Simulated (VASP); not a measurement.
All values below come from r2SCAN meta-GGA, VASP's PBE PAW potentials (set 64) (plane waves; VASP).

Gaps are without spin-orbit coupling.

Task: Order these relaxed crystals by band gap, smallest first: Sc4C3, I-43d (220); SiO2, P4_12_12 (92); SiS2, I-42d (122); AlN, P6_3/mmc (194).

Result: Sc4C3, I-43d (220) (0.58 eV), SiS2, I-42d (122) (3.55 eV), AlN, P6_3/mmc (194) (4.08 eV), SiO2, P4_12_12 (92) (6.35 eV)
